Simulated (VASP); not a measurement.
The system is TaTi3.

```
Ti Ta
1.0
     1.53214   -2.14667    0.00000
     1.53214    2.14667    0.00000
     0.00000    0.00000    8.64421
Ti Ta
3 1
Cartesian
  1.5321 0.0000 6.5613
  0.0000 0.0000 4.3221
  1.5321 0.0000 2.0829
  0.0000 0.0000 0.0000
```

The cell was built by a generator and needn't be a form met in nature.

```yaml
Program: VASP 6.6.1
Task: relaxation of the atoms
Functional: LDA
Potentials_or_basis: VASP PAW LDA potentials, release 64 (Ti_sv, Ta_pv)
Cutoff: 520 eV
k_mesh: 11 × 11 × 3
Occupations: methfessel-paxton, width 0.2 eV
Spin: no spin polarisation
```

At the start: pressure 26.1 GPa; volume 14.22 Å³/atom.

Q: Where does the relaxation end?

A: Over 3 steps the energy falls by 37.9 meV/atom; space group Cmmm (No. 65, to 0.05 Å).

Step by step:
| step | energy change (eV) | largest force (eV/Å) | pressure (GPa) |
| --- | --- | --- | --- |
| 1 | 0.0000 | 1.1599 | 26.08 |
| 2 | -0.1010 | 0.6529 | 24.87 |
| 3 | -0.1515 | 0.0062 | 23.62 |

Final structure:
```cif
data_structure
_symmetry_space_group_name_H-M 'P 1'
_symmetry_Int_Tables_number 1
_cell_length_a 2.6374
_cell_length_b 2.6374
_cell_length_c 8.6442
_cell_angle_alpha 90.000
_cell_angle_beta 90.000
_cell_angle_gamma 108.967
_cell_volume 56.86
loop_
_atom_site_label
_atom_site_type_symbol
_atom_site_fract_x
_atom_site_fract_y
_atom_site_fract_z
_atom_site_occupancy
Ti1 Ti 0.50000 0.50000 0.74326 1
Ti2 Ti 0.00000 0.00000 0.50000 1
Ti3 Ti 0.50000 0.50000 0.25674 1
Ta1 Ta 0.00000 0.00000 0.00000 1
```

Run time: the LDA relaxation behind this (4 atoms in its input) needed 6.5 min of wall time on one MPI rank of AMD EPYC 9R45 (Zen 5). Command: `mpirun -np 1 vasp_std > vasp.out`. The host was shared with other jobs, which can slow a run.
